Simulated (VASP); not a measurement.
# GaP(110): relaxation, ionisation energy and affinity, part 2 of 2

Where do the bulk band edges lie against the vacuum outside GaP(110)? The crystal is strained by +4 % in the plane, against this functional's own lattice.

VASP 6.6.1, plane waves and PAW; the level of theory is named at each step.

So far. Step 4 (Relax the strained bulk along the normal): The run ended after 5 ionic steps, 0.016 eV below its first step, once forces and stress met EDIFFG = -0.01. Step 6 (Surface relaxation): The run ended after 21 ionic steps, 1.589 eV below its first step, once the forces on the free atoms met EDIFFG = -0.03.

## 7. Vacuum level and density of states (continued)

The electronic bands at the labelled points (eV, zero at the valence-band top; v1 is the highest filled band, c1 the lowest empty one):

```tsv
point	v4	v3	v2	v1	c1	c2	c3	c4
Γ	-0.17	-0.15	-0.10	-0.01	1.21	1.61	1.62	1.86
0.54 of the way	-1.25	-0.88	-0.55	-0.20	1.92	2.14	2.26	2.59
X	-1.34	-0.99	-0.59	-0.39	1.31	1.38	1.92	2.12
0.46 of the way	-1.16	-1.00	-0.53	-0.35	1.58	1.71	2.36	2.51
S	-1.04	-0.93	-0.52	-0.28	1.52	2.00	2.10	2.78
0.46 of the way	-0.88	-0.78	-0.43	-0.35	2.23	2.35	2.79	2.83
Y	-0.95	-0.94	-0.59	-0.59	1.32	1.36	1.58	1.81
0.46 of the way	-0.67	-0.65	-0.34	-0.26	1.56	1.67	1.78	1.78
Γ	-0.17	-0.15	-0.10	-0.01	1.21	1.61	1.62	1.86
0.54 of the way	-0.84	-0.80	-0.46	-0.25	1.96	2.12	2.45	2.56
S	-1.04	-0.93	-0.52	-0.28	1.52	2.00	2.10	2.78
```

Of the projections kept (Ga, P), the largest for each band there; the rest of the weight can lie on other orbitals:

```tsv
point	v4	v3	v2	v1	c1	c2	c3	c4
Γ	P 0.67	P 0.67	P 0.69	P 0.71	Ga 0.54	Ga 0.71	Ga 0.57	Ga 0.61
X	P 0.57	P 0.56	P 0.69	P 0.68	Ga 0.83	Ga 0.86	Ga 0.70	Ga 0.68
S	P 0.59	P 0.58	P 0.68	P 0.70	Ga 0.74	Ga 0.70	Ga 0.60	Ga 0.68
Y	P 0.58	P 0.59	P 0.62	P 0.60	Ga 0.68	Ga 0.66	Ga 0.72	Ga 0.57
Γ	P 0.67	P 0.67	P 0.69	P 0.71	Ga 0.54	Ga 0.71	Ga 0.57	Ga 0.61
S	P 0.59	P 0.58	P 0.68	P 0.70	Ga 0.74	Ga 0.70	Ga 0.60	Ga 0.68
```

The planar average of the electrostatic potential oscillates, so the rows of the table below give means over windows of 1.91 Å about each position, cut where the curve ends. Its maxima inside the range that stand out by 2 % of the span (Å: eV): 8.6: -0.0824, 10.9: 0.588, 12.8: 0.255, 14.7: 0.327, 16.7: 0.327, 18.6: 0.255, 20.5: 0.588, 22.8: -0.0824. Its minima: 8.0: -4.83, 10.0: -5.12, 11.8: -4.79, 13.8: -4.83, 15.7: -4.82, 17.6: -4.83, 19.6: -4.79, 21.4: -5.12, 23.4: -4.83.

Zero at the Fermi level. Planar average of the electrostatic potential against height; means over each step:

height (Å), planar average of the electrostatic potential (eV) and a bar from the least value:
```
     0.95       5.36 ##############################
     2.86       5.36 ##############################
     4.77       5.35 ##############################
     6.68       3.34 #######################
     8.59      -2.50 ##
    10.50      -2.57 #
    12.41      -2.47 ##
    14.32      -2.50 ##
    16.23      -2.50 ##
    18.14      -2.50 ##
    20.05      -2.43 ##
    21.96      -2.95 
    23.87      -0.43 #########
    25.78       5.25 ##############################
    27.69       5.36 ##############################
    29.60       5.36 ##############################
```

Density of states in the PAW spheres, an atom over height of the layer and energy from the Fermi level.

Ten even steps from '0' (0.000 states/eV) to '9' (0.743 states/eV), each cell a mean:
```
0000000000000
0000000000000
7323111113237
8333232323338
7445556555447
7465455545647
5466667666645
3356555556533
2344554554432
2333445443332
1221111111221
1210001000121
1210111110121
1221222221221
1421311131241
1642533352461
2873988893782
0121533351210
0000000000000
0000000000000
0000000000000
0000000000000
```
Columns: height of the layer (Å) from 7.9 to 23.5 (not evenly spaced); rows upwards: energy from the Fermi level (eV) from -7.9 to 0.5.

Valence density in the cb plane at fractional x = 0.000, with atoms of Ga and P within 0.2 Å of it. It is the smooth field of the valence electrons, not physical close to the nuclei.

Ten even steps from '0' (-0.16 e/Å³) to '9' (0.76 e/Å³), each cell a mean:
```
11111111111111111112233345554443224444445422
11111111111111111111223457887654335678876543
11111111111111111111122358979964345798798543
11111111111111111111112358605963334783088533
11111111111111111111112247736753223585486422
11111111111111111111111235787632222468874322
11111111111111111111111223455322112245543221
11111111111111111111111122333221112223322211
11111111111111111111111222222221111222222111
11111111111111111111222222222122222111111222
11111111111111111112222222221222222211112222
11111111111111111112233333222222332221112223
11111111111111111112233333222223333222122333
11111111111111111112332123322233333322223333
11111111111111111112233224433333123332233321
```
Columns run along c (16.0 Å, from fractional 0.01 to 0.51 of the cell), rows up along b (5.8 Å). Atoms in or near the plane, at fractional coordinates: Ga at (0.27, 0.06), Ga at (0.38, 0.99), Ga at (0.50, 0.99), P at (0.32, 0.73), P at (0.44, 0.74).

Electrostatic potential energy in the cb plane at fractional x = 0.000, with atoms of Ga and P within 0.2 Å of it. With pseudopotentials it is smooth inside the atoms' cores, unlike the true potential.

Values in eV, 8 rows by 16 columns, each cell a mean:
```
  4   4   4   4   4   4   3  -3 -12  -9  -5  -9 -10  -6  -6  -8
  4   4   4   4   4   4   4   2   0 -28 -30  -4  -5 -34 -25  -5
  4   4   4   4   4   4   4   4   2 -29 -31   1   0 -33 -24   2
  4   4   4   4   4   4   4   4   3  -3  -3   3   3  -3  -1   3
  4   4   4   4   4   4   4   4   3   2   3   3   3   3   3   3
  4   4   4   4   4   4   4   2  -1   1   2   2   2   3   3   2
  4   4   4   4   4   4   4  -4 -10  -7   1  -6  -5   2   1  -7
  4   4   4   4   4   4   3  -8   2  -9  -1  -8  -8   1  -3  -5
```
Columns run along c (16.0 Å, from fractional 0.01 to 0.51 of the cell; values clipped at the 3rd and 97th percentile), rows up along b (5.8 Å). Atoms in or near the plane, at fractional coordinates: Ga at (0.27, 0.06), Ga at (0.38, 0.99), Ga at (0.50, 0.99), P at (0.32, 0.73), P at (0.44, 0.74).

The map of layer states is cut here 0.5 eV above the Fermi level, so it leaves out the states above that.

The vacuum level lies 5.48 eV above the highest filled level at the upper face; both faces agree, as the slab has next to no dipole.

The program found no field-free point at its default tolerance, but its printed level agrees with the flat part of the planar average.

## 8. Lining up bulk and slab

This step: band edges against the vacuum, PBE; plane waves and PAW (VASP 6.6.1).

No new run; the numbers come from the runs before.

This step gave:

* ionisation energy: 5.227 eV
* offset spread: 0.03760 eV
* bulk gap: 0.7074 eV
* slab gap: 1.207 eV
* electron affinity: 4.520 eV
* buckling: 0.6180 Å
* tilt: 28.81 degree
* surface energy, relaxed: 0.7022 J/m²

The averaged core potentials of the four middle atoms lie -3.560 eV from those of the bulk run. The bulk valence top (2.669 eV), moved by that offset, is taken from the upper vacuum level (4.336 eV).

## 9. Summary of results

```json
{
  "ionisation energy": "5.23 eV",
  "electron affinity": "4.52 eV",
  "buckling": "0.618 Å",
  "surface energy, relaxed": "0.702 J/m²"
}
```

The bulk valence-band top lies 5.23 eV below the vacuum of GaP(110), strained by +4 % in the plane, and the conduction-band bottom 4.52 eV. The top layer buckles by 0.62 Å, a tilt of 29°, with P outermost, as the anion takes the dangling-bond electrons and the cation flattens towards sp². The surface costs 0.70 J/m² against the strained bulk. The slab's least gap is 1.21 eV, against 0.71 eV in the bulk. Confinement widens it, surface states can narrow it, and the two gaps need not lie at the same wave vector; the faces' own affinities count to the slab's lowest empty state. The offsets of the four middle atoms spread by 0.04 eV; a shift common to all four would not show in it. The bulk edges are read on a mesh, so a band minimum between its points makes the gap too large and the affinity too small. One thickness was run. Semilocal band edges put the valence top too high and the gap too small. Spin-orbit coupling, left out here, would raise the valence top further.

Wall times in the study that this comes from, which may hold more runs than are used here (VASP, PBE, GaP), on shared hosts:

| run | atoms | k-mesh | cutoff | hardware | wall time |
| --- | --- | --- | --- | --- | --- |
| cell relaxation | 4 | 7×5×7 | 420 eV | 4 MPI ranks of Intel Xeon 6975P-C (Granite Rapids) | 15 s |
| SCF | 4 | 11×8×11 | 320 eV | 4 MPI ranks of Intel Xeon 6975P-C (Granite Rapids) | 7.6 s |
| relaxation of atoms | 18 | 6×4×1 | 320 eV | 4 MPI ranks of Intel Xeon 6975P-C (Granite Rapids) | 2.9 min |
| SCF and bands | 18 | 6×4×1 | 320 eV | 4 MPI ranks of Intel Xeon 6975P-C (Granite Rapids) | 90 s |
| cell relaxation | 2 | 6×6×6 | 350 eV | 4 MPI ranks of Intel Xeon Platinum 8259CL at 2.50GHz (Skylake/Cascade Lake) | 4.2 s |
| SCF | 2 | 14×14×14 | 320 eV | 4 MPI ranks of Intel Xeon Platinum 8259CL at 2.50GHz (Skylake/Cascade Lake) | 3.6 s |

[Lines on the potential files, build, host, timing and source positions are cut from VASP's logs without a mark.]

[Logs are printed without paths, hosts, clocks, repeated set-up lines and the standing remarks that a program may print on its own settings, such as how far it seeks lower states.]

[Hosts, paths, dates, database ids (printed as entryN), source tags and the programs' standing remarks are cut or masked in the printed files.]

[Runs that stopped without an error message from VASP are left out.]

[In band tables of VASP the shares of atoms and orbitals are scaled to a sum of 1 inside the atoms' spheres.]
